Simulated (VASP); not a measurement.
VASP ran on this input.

POSCAR:
```
InAgSe2
1.0
 -3.0634271213   3.0634271213   5.9633613287
  3.0634271213  -3.0634271213   5.9633613287
  3.0634271213   3.0634271213  -5.9633613287
In Ag Se
2 2 4
direct
  0.2500000000   0.7500000000   0.5000000000
  0.5000000000   0.5000000000   0.0000000000
  0.0000000000   1.0000000000   0.0000000000
  0.7500000000   0.2500000000   0.5000000000
  0.6188622000   0.6250000000   0.4938622000
  0.3750000000   0.8688622000   0.9938622000
  0.1311378000   0.1250000000   0.5061378000
  0.8750000000   0.3811378000   0.0061378000
```

### KPOINTS
```
Automatic mesh
0
Gamma
5 5 5
0 0 0
```

### INCAR
```
SYSTEM  =  InAgSe2
PREC  =  Accurate; ENCUT  =  400; LREAL  =  .FALSE.
LASPH  =  .TRUE.
EDIFF  =  1E-6; NELM  =  100; ALGO  =  Normal
LMAXMIX  =  4; LMIXTAU  =  .TRUE.
ISMEAR  =  0; SIGMA  =  0.05
METAGGA  =  R2SCAN
IBRION  =  2; NSW  =  60; ISIF  =  3
EDIFFG  =  -0.02
LWAVE  =  .FALSE.; LCHARG  =  .FALSE.
```

POTCAR, in this order: In_d Ag Se (PBE.64 set). Program: vasp_std.

Problem. Write an equivalent input for the unnamed code.

Solution. One equivalent input (not run):
Unnamed-code input:
```yaml
crystal:
  lattice:
    - [-3.0634271, 3.0634271, 5.9633613]
    - [3.0634271, -3.0634271, 5.9633613]
    - [3.0634271, 3.0634271, -5.9633613]
  atoms:
    - { symbol: In, position: [0.2500000, 0.7500000, 0.5000000] }
    - { symbol: In, position: [0.5000000, 0.5000000, 0.0000000] }
    - { symbol: Ag, position: [0.0000000, 1.0000000, 0.0000000] }
    - { symbol: Ag, position: [0.7500000, 0.2500000, 0.5000000] }
    - { symbol: Se, position: [0.6188622, 0.6250000, 0.4938622] }
    - { symbol: Se, position: [0.3750000, 0.8688622, 0.9938622] }
    - { symbol: Se, position: [0.1311378, 0.1250000, 0.5061378] }
    - { symbol: Se, position: [0.8750000, 0.3811378, 0.0061378] }
kpoints:
  mp_grid: { grid: [5, 5, 5] }
hamiltonian:
  xc: r2scan
  pseudopotentials: { kind: paw }
scf:
  occupations: { method: gaussian, width: 0.05 }
  max_iter: 100
relax:
  max_steps: 60
  f_tol: 0.02
  cell: {}
output: { forces: true, stress: true, eigenvalues: true }
```
Limits of the translation: each code has its own PAW files, so the cut-off isn't converted (ENCUT is set for VASP's; basis.ecutwfc is left out, and the unnamed code then takes the one that its files recommend); the unnamed code stops its SCF on the density residual and VASP on the energy change (EDIFF).

The structure comes from a computed database's InAgSe2 entry (I-42d); how it stands against other phases isn't given here. It was relaxed first. The start is the result of an earlier pass.
